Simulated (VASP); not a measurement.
All values below come from PBE GGA, VASP's PBE PAW potentials (set 64) (plane waves; VASP).

VASP ran on this input.

INCAR:
```
ALGO = Normal
DIPOL = 0.5 0.5 0.5
EDIFF = 1E-6
ENCUT = 400
GGA = PE
IDIPOL = 3
ISMEAR = 1
ISPIN = 2
LASPH = T
LCHARG = F
LDIPOL = T
LMAXMIX = 4
LORBIT = 11
LREAL = F
LVHAR = T
LWAVE = F
MAGMOM = 3*3.0 9*0.7
NELM = 100
NELMIN = 4
PREC = Normal
SIGMA = 0.1
SYSTEM = Ni3Fe(100) slab
```

POSCAR:
```
Ni3Fe(100) slab
1
    3.5435034014     0.0000000000     0.0000000000
    0.0000000000     3.5435034014     0.0000000000
    0.0000000000     0.0000000000    25.6030597877
Fe Ni
3 9
Direct
  0.0000000000   1.0000000000   0.3265269718
  0.0000000000   1.0000000000   0.4658281348
  0.0000000000   1.0000000000   0.6060126638
  0.5000000000   0.5000000000   0.3300536747
  0.0000000000   0.5000000000   0.3960957288
  0.5000000000   1.0000000000   0.3960957288
  0.5000000000   0.5000000000   0.4657988566
  0.0000000000   0.5000000000   0.5346335007
  0.5000000000   0.0000000000   0.5346335007
  0.5000000000   0.5000000000   0.6037865569
  0.0000000000   0.5000000000   0.6702673413
  0.5000000000   1.0000000000   0.6702673413
```

**KPOINTS**
```
Automatic mesh
0
Gamma
  8 8 1
0 0 0
```

POTCAR, in this order: Fe Ni (PBE.64 set). Program: vasp_std. Read from the step before: WAVECAR.

Task: What will the output report for the number of irreducible k-points (NKPTS), largest plane-wave count, number of space-group operations, FFT grid (NGX, NGY, NGZ)?

Result: 
The number of irreducible k-points (NKPTS) comes out as 15, the largest plane-wave count is 5880 and the number of space-group operations is 8. The FFT grid (NGX, NGY, NGZ) is 18 × 18 × 126.

The cell is a thin slab with vacuum, built from Ni3Fe (L1_2): (100) face.
